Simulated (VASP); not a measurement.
A convergence study with VASP on CaF2 (space group no. 225 when undisturbed): a few settings are varied, all else stays as given below, so the limit is that of these other settings. One atom is moved off its site, so that forces are finite.

```yaml
crystal:
  lattice:
    - [0.00000, 2.74365, 2.74365]
    - [2.74365, 0.00000, 2.74365]
    - [2.74365, 2.74365, 0.00000]
  atoms:
    - { symbol: Ca, position: [0.00911, 0.00911, 0.99089] }
    - { symbol: F, position: [0.25000, 0.25000, 0.25000] }
    - { symbol: F, position: [0.75000, 0.75000, 0.75000] }
```

Computed with PBE GGA, VASP's PBE PAW potentials (set 64) (plane waves; VASP). The last row used: 400 eV cut-off, 8×8×8 Γ-centred mesh, Fermi-Dirac smearing of 0.020 eV, potentials Ca_sv F.

Gaps are read on the run's mesh, which can miss a band edge. The pressures hold a large Pulay stress from the low 400 eV cut-off, which a tighter EDIFF doesn't remove, so they aren't the crystal's true pressure in this cell.

```json
[
 {"setting": "EDIFF = 1E-01", "E (eV/atom)": "?", "pressure (GPa)": "?", "largest force (eV/Å)": "?", "gap on the mesh (eV)": "?", "irreducible k-points": "59"},
 {"setting": "EDIFF = 1E-02", "E (eV/atom)": "-5.7928", "pressure (GPa)": "-7.67", "largest force (eV/Å)": "0.213", "gap on the mesh (eV)": "7.163", "irreducible k-points": "59"},
 {"setting": "EDIFF = 1E-03", "E (eV/atom)": "-5.7931", "pressure (GPa)": "?", "largest force (eV/Å)": "?", "gap on the mesh (eV)": "?", "irreducible k-points": "59"},
 {"setting": "EDIFF = 1E-04", "E (eV/atom)": "-5.7931", "pressure (GPa)": "-7.07", "largest force (eV/Å)": "0.215", "gap on the mesh (eV)": "7.218", "irreducible k-points": "59"},
 {"setting": "EDIFF = 1E-05", "E (eV/atom)": "-5.7931", "pressure (GPa)": "-7.05", "largest force (eV/Å)": "0.216", "gap on the mesh (eV)": "7.218", "irreducible k-points": "59"},
 {"setting": "EDIFF = 1E-06", "E (eV/atom)": "-5.7931", "pressure (GPa)": "-6.99", "largest force (eV/Å)": "0.215", "gap on the mesh (eV)": "7.222", "irreducible k-points": "59"},
 {"setting": "EDIFF = 1E-07", "E (eV/atom)": "-5.7931", "pressure (GPa)": "-7.02", "largest force (eV/Å)": "0.215", "gap on the mesh (eV)": "7.221", "irreducible k-points": "59"},
 {"setting": "EDIFF = 1E-08", "E (eV/atom)": "-5.7931", "pressure (GPa)": "-7.02", "largest force (eV/Å)": "0.215", "gap on the mesh (eV)": "7.221", "irreducible k-points": "59"},
 {"setting": "EDIFF = 1E-10", "E (eV/atom)": "-5.7931", "pressure (GPa)": "-7.02", "largest force (eV/Å)": "0.215", "gap on the mesh (eV)": "7.221", "irreducible k-points": "59"},
 {"setting": "EDIFF = 1E-12", "E (eV/atom)": "-5.7931", "pressure (GPa)": "-7.02", "largest force (eV/Å)": "0.215", "gap on the mesh (eV)": "7.221", "irreducible k-points": "59"}
]
```

**Question.** What belongs in the gaps?

**Answer.** 
- EDIFF = 1E-01, E (eV/atom): -5.7861
- EDIFF = 1E-01, pressure (GPa): -3.26
- EDIFF = 1E-01, largest force (eV/Å): 0.205
- EDIFF = 1E-01, gap on the mesh (eV): 7.025
- EDIFF = 1E-03, pressure (GPa): -7.24
- EDIFF = 1E-03, largest force (eV/Å): 0.214
- EDIFF = 1E-03, gap on the mesh (eV): 7.212

Left out are rungs that failed or repeat a setting and relaxations that didn't move; long series are thinned to 24 rows.

The structure is a typed CaF2 crystal (space group no. 225). The cell was not relaxed at this level, it is distorted from the ideal structure.
